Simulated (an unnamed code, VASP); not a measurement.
This is a calculation of Zr3MoC for VASP 6.6.1.

INCAR

```
SYSTEM = Zr3MoC
PREC = Accurate
ENCUT = 900
EDIFF = 1E-7
ISMEAR = -1
SIGMA = 0.05
LREAL = .FALSE.
LASPH = .TRUE.
NELM = 60
ALGO = Normal
ISIF = 2
LWAVE = .FALSE.
LCHARG = .FALSE.
LMAXMIX = 4
GGA = PE
```

KPOINTS

```
Automatic mesh
0
G
  5 5 5
  0 0 0
```

Contents of POSCAR:

```
Zr3MoC
1.0
    4.9425100000      0.0000000000      0.0000000000
    0.0000000000      4.9425100000      0.0000000000
    0.0000000000      0.0000000000      4.9425100000
Zr Mo C
3 1 1
Direct
    0.5000000000      0.0000000000      0.0000000000
    0.0000000000      0.5000000000      0.0000000000
    0.0000000000      0.0000000000      0.5000000000
    0.0000000000      0.0000000000      0.0000000000
    0.5000000000      0.5000000000      0.5000000000
```

File KPOINTS_OPT:

```
path GXMGRX,MR
20
line-mode
reciprocal
 0.0000000000  0.0000000000  0.0000000000  G
 0.0000000000  0.5000000000  0.0000000000  X

 0.0000000000  0.5000000000  0.0000000000  X
 0.5000000000  0.5000000000  0.0000000000  M

 0.5000000000  0.5000000000  0.0000000000  M
 0.0000000000  0.0000000000  0.0000000000  G

 0.0000000000  0.0000000000  0.0000000000  G
 0.5000000000  0.5000000000  0.5000000000  R

 0.5000000000  0.5000000000  0.5000000000  R
 0.0000000000  0.5000000000  0.0000000000  X

 0.5000000000  0.5000000000  0.0000000000  M
 0.5000000000  0.5000000000  0.5000000000  R
```

Potentials or basis: VASP PAW PBE potentials, release 64 (Zr_sv, Mo, C).

The run is started by

```sh
$ cat potpaw_PBE.64/Zr_sv/POTCAR potpaw_PBE.64/Mo/POTCAR potpaw_PBE.64/C/POTCAR > POTCAR
$ mpirun -np 1 vasp_std > vasp.out
```

Translate it to the unnamed code. Potentials there: unnamed-code PAW.

As run (the cutoff follows the program's own potentials):

File input.yaml:

```yaml
crystal:
  lattice:
    - [4.94251, 0.0, 0.0]
    - [0.0, 4.94251, 0.0]
    - [0.0, 0.0, 4.94251]
  atoms:
    - { symbol: Zr, position: [0.5, 0.0, 0.0] }
    - { symbol: Zr, position: [0.0, 0.5, 0.0] }
    - { symbol: Zr, position: [0.0, 0.0, 0.5] }
    - { symbol: Mo, position: [0.0, 0.0, 0.0] }
    - { symbol: C, position: [0.5, 0.5, 0.5] }
hamiltonian:
  xc: pbe
  pseudopotentials: { kind: paw }
kpoints:
  mp_grid: { grid: [5, 5, 5] }
  band_path:
    path:
      - [[0.0, 0.0, 0.0], [0.0, 0.5, 0.0], [0.5, 0.5, 0.0], [0.0, 0.0, 0.0], [0.5, 0.5, 0.5], [0.0, 0.5, 0.0]]
      - [[0.5, 0.5, 0.0], [0.5, 0.5, 0.5]]
    npoints: 14
scf:
  occupations: { method: fermi_dirac, width: 0.05 }
  n_extra_bands: 12
output:
  forces: true
  stress: true
  eigenvalues: true
  fatbands: false
```

Potentials or basis: unnamed-code PAW.

Command:

```sh
$ dft run input.yaml --threads 2 --pin off --max-ram 5632MiB --backend cpu --events-out ev --progress --plain --runs-dir out
```

Both were run:

|  | VASP | unnamed code | unnamed code less VASP |
| --- | --- | --- | --- |
| gap on the k mesh at the Fermi level (eV) | none | none | - |
| pressure (GPa) | 1.5 | 0.8 | -0.73 |

A gap of «none» marks a metal or a gap that the smearing closes. The two sets of potentials don't hold the same shells in valence.

Run times:

|  | VASP | unnamed code |
| --- | --- | --- |
| wall time | not given | 4.4 s |
| run on | 1 core | 2 threads |
| processor | Intel Xeon Platinum 8375C (Ice Lake) | AMD EPYC 7R43 (Zen 3) |
| launch command | `mpirun -np 1 vasp_std > vasp.out` | `dft run input.yaml --threads 2 --pin off --max-ram 5632MiB --backend cpu --events-out ev --progress --plain --runs-dir out` |

Each run was timed once on a shared host, so it is rough. A run may also have computed things that aren't shown. The unnamed code was a development build.
